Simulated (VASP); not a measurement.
These are SCAN meta-GGA, VASP's PBE PAW potentials (set 64) (plane waves; VASP 6.6.1) values and carry that method's errors.

Input for VASP

File KPOINTS_OPT:
```
k-points along high-symmetry lines
10
Line-mode
Reciprocal
  0.000000   0.000000   0.000000 ! GAMMA
  0.000000   0.500000   0.000000 ! X

  0.000000   0.500000   0.000000 ! X
  0.500000   0.500000   0.000000 ! M

  0.500000   0.500000   0.000000 ! M
  0.000000   0.000000   0.000000 ! GAMMA

  0.000000   0.000000   0.000000 ! GAMMA
  0.500000   0.500000   0.500000 ! R

  0.500000   0.500000   0.500000 ! R
  0.000000   0.500000   0.000000 ! X

  0.500000   0.500000   0.500000 ! R
  0.500000   0.500000   0.000000 ! M
```

### INCAR
```
! general
SYSTEM   =  TiCo
PREC     =  Accurate
ENCUT    =  520
LREAL    =  .FALSE.
LASPH    =  .TRUE.

! electronic loop
EDIFF    =  1E-7
NELM     =  100
ALGO     =  Normal
LMAXMIX  =  4
LMIXTAU  =  .TRUE.

! smearing
ISMEAR   =  -5

! functional
METAGGA  =  SCAN

! ions
ISIF     =  2

! output
LWAVE    =  .FALSE.
LCHARG   =  .FALSE.
LORBIT   =  11
NEDOS    =  601
```

**KPOINTS**
```
Automatic mesh
0
Gamma
14 14 14
0 0 0
```

POSCAR:
```
TiCo
5.8906280
  0.5000000075   0.0000000000   0.0000000000
  0.0000000000   0.5000000075   0.0000000000
  0.0000000000   0.0000000000   0.5000000075
Ti Co
1 1
Direct
  0.0000000000   0.0000000000   0.0000000000
  0.5000000000   0.5000000000   0.5000000000
```

POTCAR, in this order: Ti_sv Co (PBE.64 set). Program: vasp_std.

Predict the energy per atom (σ→0), band gap (over mesh and band path).

| Property | Value |
|---|---|
| energy per atom (σ→0) | -16.971 eV/atom |
| band gap (over mesh and band path) | none (metal, semimetal or under 0.01 eV) |

File OSZICAR:
```
...
DAV:  19    -0.339425203866E+02    0.48182E-05   -0.35050E-05  3414   0.750E-02    0.249E-03
DAV:  20    -0.339425150214E+02    0.53653E-05   -0.54478E-06  3720   0.318E-02    0.103E-03
DAV:  21    -0.339425157626E+02   -0.74123E-06   -0.22097E-06  3486   0.199E-02    0.140E-03
DAV:  22    -0.339425144791E+02    0.12835E-05   -0.60492E-07  3546   0.115E-02    0.641E-04
DAV:  23    -0.339425138770E+02    0.60213E-06   -0.13234E-07  1874   0.481E-03    0.180E-04
DAV:  24    -0.339425138161E+02    0.60846E-07   -0.14904E-08  1776   0.199E-03
   1 F= -.33942514E+02 E0= -.33942514E+02  d E =0.000000E+00
       N       E                     dE             ncg
```

The compound is TiCo in the CsCl type structure. It was relaxed first. The run is not spin-polarised, so no magnetic state was tried. The electron count is odd and the run is not spin-polarised, which forces a metal.
